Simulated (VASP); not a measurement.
# AcN (Pm-3m) in VASP: a series of runs

The runs below take AcN through single point, with PBE.

Program: VASP 6.6.1. These are calculated values, not measurements. Logs are shortened: lines on timing, memory, paths and dates and some standing lists are left out, and cuts for length are marked.

## 1. The cell of the first run

Symmetry: Pm-3m, No. 221, cubic system. The conventional cell has a = 3.301 Å, b = 3.301 Å, c = 3.301 Å, α = 90.00°, β = 90.00°, γ = 90.00°. Within 3.8 Å of Ac (site symmetry m-3m) lie 8 N at 2.86 Å and 6 Ac at 3.30 Å. N (site symmetry m-3m) has 8 Ac at 2.86 Å and 6 N at 3.30 Å within 3.8 Å.

## 2. Single point, PBE (17.99 Å³/atom)

File INCAR:

```
PREC     = Accurate       # precision mode
ENCUT    = 600            # plane-wave cutoff, eV
EDIFF    = 1E-6           # SCF threshold, eV
ISMEAR   = 0              # smearing method
SIGMA    = 0.05           # smearing width, eV
LREAL    = F              # projectors in reciprocal space
LASPH    = T              # aspherical terms in the spheres
NELM     = 200            # most SCF steps
ALGO     = Normal         # electronic algorithm
ISIF     = 2              # what is computed and relaxed
LWAVE    = F              # write WAVECAR
LCHARG   = T              # write CHGCAR
GGA      = PE             # functional
LELF     = T              # ELF
LVHAR    = T            
NBANDS   = 15             # bands
GGA_COMPAT= F            
LMAXMIX  = 6              # l up to which the mixer works
```

File KPOINTS:

```
regular mesh
0
Gamma
  10 10 10
```

File POSCAR:

```
AcN
1.0
    3.3014491029      0.0000000000      0.0000000000
    0.0000000000      3.3014491029      0.0000000000
    0.0000000000      0.0000000000      3.3014491029
Ac N
1 1
Direct
    0.0000000000      0.0000000000      0.0000000000
    0.5000000000      0.5000000000      0.5000000000
```

Potentials or basis: VASP PAW PBE potentials, release 64 (Ac, N).

The run is started by

```sh
cat potpaw_PBE.64/Ac/POTCAR potpaw_PBE.64/N/POTCAR > POTCAR
mpirun -np 1 vasp_std > vasp.out
```

OUTCAR:

```text
PREC = Accurate
   ENCUT = 600
   EDIFF = 1E-6
   ISMEAR = 0
   LREAL = F
   LASPH = T
   NELM = 200
   ISIF = 2
   GGA = PE

 ion  position               nearest neighbor table
   1  0.000  0.000  0.000-
   2  0.500  0.500  0.500-

  LATTYP: Found a simple cubic cell.
 ALAT       =     3.3014491029

  Lattice vectors:

 A1 = (   3.3014491029,   0.0000000000,   0.0000000000)
 A2 = (   0.0000000000,   3.3014491029,   0.0000000000)
 A3 = (   0.0000000000,   0.0000000000,   3.3014491029)

Analysis of symmetry for initial positions (statically):
=====================================================================
 Subroutine PRICEL returns:
 Original cell was already a primitive cell.

 Routine SETGRP: Setting up the symmetry group for a
 simple cubic supercell.

 Subroutine GETGRP returns: Found 48 space group operations
 (whereof 48 operations were pure point group operations)
 out of a pool of 48 trial point group operations.

The static configuration has the point symmetry O_h .

Analysis of symmetry for dynamics (positions and initial velocities):
=====================================================================
 Subroutine PRICEL returns:
 Original cell was already a primitive cell.

 Routine SETGRP: Setting up the symmetry group for a
 simple cubic supercell.

 Subroutine GETGRP returns: Found 48 space group operations
 (whereof 48 operations were pure point group operations)
 out of a pool of 48 trial point group operations.

The dynamic configuration has the point symmetry O_h .

 Subroutine INISYM returns: Found 48 space group operations
 (whereof 48 operations are pure point group operations),
 and found     1 'primitive' translations

----------------------------------------------------------------------------------------

                                     Primitive cell

  volume of cell :      35.9844

  direct lattice vectors                    reciprocal lattice vectors
     3.301449103  0.000000000  0.000000000     0.302897294  0.000000000  0.000000000
     0.000000000  3.301449103  0.000000000     0.000000000  0.302897294  0.000000000
     0.000000000  0.000000000  3.301449103     0.000000000  0.000000000  0.302897294

  length of vectors
     3.301449103  3.301449103  3.301449103     0.302897294  0.302897294  0.302897294

  position of ions in fractional coordinates (direct lattice)
     0.000000000  0.000000000  0.000000000
[... 81 lines left out ...]
   NSW    =      0    number of steps for IOM
   IBRION =     -1    ionic relax: 0-MD 1-quasi-New 2-CG
   NFREE  =      0    steps in history (QN), initial steepest desc. (CG)
   ISIF   =      2    stress and relaxation
   ISYM   =      2    0-nonsym 1-usesym 2-fastsym
   POTIM  = 0.5000    time-step for ionic-motion
   TEBEG  =    0.0;   TEEND  =   0.0 temperature during run
   PSTRESS=    0.0 pullay stress
   NELECT =      16.0000    total number of electrons
   NUPDOWN=      -1.0000    fix difference up-down
   EMIN   =  10.00;   EMAX   =-10.00  energy-range for DOS
   EFERMI =   0.00;   METHOD = LEGACY
   ISMEAR =     0;   SIGMA  =   0.05  broadening in eV -4-tet -1-fermi 0-gaus
   EFERMI_NEDOS =   21; number of points for ismear=-14 and -15
   IALGO  =     38    algorithm
   IMIX   =      4    mixing-type and parameters
     AMIX     =   0.40;   BMIX     =  1.00
     AMIX_MAG =   1.60;   BMIX_MAG =  1.00
  volume/ion in A,a.u.               =      17.99       121.42
  Fermi-wavevector in a.u.,A,eV,Ry     =   1.249521  2.361252 21.242813  1.561303
  Thomas-Fermi vector in A             =   2.383558
   LORBIT       =      0    0 simple, 1 ext, 2 COOP (PROOUT), +10 PAW based schemes
   GGA     = PE    functional components
   LHFCALC =     F    Hartree Fock is set to
   AEXX    =    0.0000 exact exchange contribution
   IVDW    =     0    specifies the selected vdW correction
   LEPSILON=     F    determine dielectric tensor
   LRPA    =     F    only Hartree local field effects (RPA)
 non-spin polarized calculation
 Gauss-broadening in eV      SIGMA  =   0.05
  energy-cutoff  :      600.00
  volume of cell :       35.98
 maximum number of plane-waves:      1222
 NGX is ok and might be reduce to    28
   NGX = 13   NGY = 13   NGZ = 13

 number of electron      16.0000000 magnetization

 Free energy of the ion-electron system (eV)
  ---------------------------------------------------
  ext. energy  EPLUGINS =         0.00000000
  ---------------------------------------------------
  free energy    TOTEN  =       -13.35678474 eV

  energy without entropy =      -13.35641577  energy(sigma->0) =      -13.35660026

 E-fermi :   8.3847     XC(G=0): -11.5323

 val. band max:        8.3363013500   @ k =   0.1000   0.1000   0.0000
 cond. band min:       8.4189966937   @ k =   0.1000   0.0000   0.0000
 fundamental gap:      0.0826953437
 Fermi energy:         8.3847035770

 k-point     1 :       0.0000    0.0000    0.0000
  band No.  band energies     occupation
      1     -26.4124      2.00000
      2      -4.8859      2.00000
      3      -4.8859      2.00000
      4      -4.8859      2.00000
      5      -4.0808      2.00000
      6       7.9938      2.00000
      7       7.9938      2.00000
      8       8.5194      0.00014
      9       8.5194      0.00014
     10       8.5194      0.00014
     11      12.1084      0.00000
     12      14.0304      0.00000
     13      14.0304      0.00000
     14      14.0304      0.00000
[... 401 lines left out ...]
      2      -7.5000      2.00000
      3      -5.1076      2.00000
      4      -4.9153      2.00000
      5      -2.3058      2.00000
      6       5.9587      2.00000
      7       7.3664      2.00000
      8       7.9902      2.00000
      9       9.3859      0.00000
     10      11.6522      0.00000
     11      13.0374      0.00000
     12      13.4063      0.00000
     13      14.3043      0.00000
     14      14.5692      0.00000
     15      15.4559      0.00000

 [... further k-points ...]
[... 5 lines left out ...]
  --------------------------------------------------------------------------------------
  -------------------------------------------------------------------------------------
  Total       -0.0111113     -0.0111113     -0.0111113      0.0000000     -0.0000000      0.0000000
  in kB       -0.4947205     -0.4947205     -0.4947205      0.0000000     -0.0000000      0.0000000
  external PRESSURE =      -0.4947205 kB  Pullay stress =       0.0000000 kB

 VOLUME and BASIS-vectors are now :
 -----------------------------------------------------------------------------
  energy-cutoff  :      600.00
  volume of cell :       35.98
      direct lattice vectors                 reciprocal lattice vectors
     3.301449103  0.000000000  0.000000000     0.302897294  0.000000000  0.000000000
     0.000000000  3.301449103  0.000000000     0.000000000  0.302897294  0.000000000
     0.000000000  0.000000000  3.301449103     0.000000000  0.000000000  0.302897294

 POSITION                                       TOTAL-FORCE (eV/Angst)
 -----------------------------------------------------------------------------------
      0.00000      0.00000      0.00000         0.000000      0.000000      0.000000
      1.65072      1.65072      1.65072         0.000000      0.000000      0.000000
 -----------------------------------------------------------------------------------
    total drift:                                0.000000      0.000000      0.000000

  FREE ENERGIE OF THE ION-ELECTRON SYSTEM (eV)
  ---------------------------------------------------
  free  energy   TOTEN  =       -13.3567847439 eV

  energy  without entropy=      -13.3564157700  energy(sigma->0) =      -13.35660026
```

stdout:

```text
POSCAR found type information on POSCAR AcN
 POSCAR found :  2 types and       2 ions
 scaLAPACK will be used
 LDA part: xc-table for (Slater+PW92), standard interpolation
 POSCAR, INCAR and KPOINTS ok, starting setup
 FFT: planning ... GRIDC
 FFT: planning ... GRID_SOFT
 FFT: planning ... GRID
 WAVECAR not read
 entering main loop
```

Wall time 21 s (1 thread of Intel Xeon Platinum 8488C (Sapphire Rapids), shared host); peak memory 0.2 GiB.

What came out:

| Item | Value |
| --- | --- |
| Free energy | -13.3568 eV |
| Pressure | 0.0 GPa |
| Band gap on the k mesh | zero (bands 8 and 9 overlap by 0.22 eV) |

Levels at points of the mesh, in eV from the Fermi level:
```csv
k point,band 4,band 5,band 6,band 7,band 8,band 9,band 10,band 11,band 12,band 13
"(0.00, 0.00, 0.00)",-13.27,-12.47,-0.39,-0.39,0.13,0.13,0.13,3.72,5.65,5.65
"(0.50, 0.00, 0.00)",-12.85,-10.33,-3.69,-1.02,-1.02,0.78,3.54,5.06,5.98,5.98
"(0.50, 0.50, 0.00)",-12.51,-12.10,-0.92,-0.92,-0.35,1.34,2.69,5.19,5.19,5.53
"(0.50, 0.50, 0.50)",-15.24,-11.47,-4.02,-4.02,-4.02,6.15,6.15,6.15,6.87,7.50
```

Caveat: spin-orbit coupling is left out, which moves the levels of the heavy elements.

## 3. Single point, PBE

File INCAR:

```
SYSTEM = AcN
  ALGO = Normal
  EDIFF = 1E-6
  ENCUT = 600
  GGA = PE
  GGA_COMPAT = .False.
  ISIF = 2
  ISMEAR = 0
  LASPH = .True.
  LCHARG = .True.
  LELF = .True.
  LMAXMIX = 6
  LREAL = .False.
  LVHAR = .True.
  LWAVE = .False.
  NBANDS = 15
  NELM = 200
  PREC = Accurate
  SIGMA = 0.05
```

File KPOINTS:

```
k-points
0
Gamma
  10 10 10
  0 0 0
```

POSCAR is that of step 2.

Potentials or basis: VASP PAW PBE potentials, release 64 (Ac, N).

The run is started by

```sh
cat potpaw_PBE.64/Ac/POTCAR potpaw_PBE.64/N/POTCAR > POTCAR
mpirun -np 1 vasp_std > vasp.out
```

Wall time 21 s (1 thread of Intel Xeon Platinum 8488C (Sapphire Rapids), shared host); peak memory 0.2 GiB.

Results (log left out):

* Free energy: -13.3568 eV
* Pressure: 0.0 GPa
* Band gap on the k mesh: zero (bands 8 and 9 overlap by 0.22 eV)

Levels at points of the mesh, in eV from the Fermi level:
```
           k point  band 4  band 5  band 6  band 7  band 8  band 9  band 10  band 11  band 12  band 13
(0.00, 0.00, 0.00)  -13.27  -12.47   -0.39   -0.39    0.13    0.13     0.13     3.72     5.65     5.65
(0.50, 0.00, 0.00)  -12.85  -10.33   -3.69   -1.02   -1.02    0.78     3.54     5.06     5.98     5.98
(0.50, 0.50, 0.00)  -12.51  -12.10   -0.92   -0.92   -0.35    1.34     2.69     5.19     5.19     5.53
(0.50, 0.50, 0.50)  -15.24  -11.47   -4.02   -4.02   -4.02    6.15     6.15     6.15     6.87     7.50
```

Caveat: spin-orbit coupling is left out, which moves the levels of the heavy elements.

The gap in the log of VASP goes by the Fermi energy; the results here count the filled bands.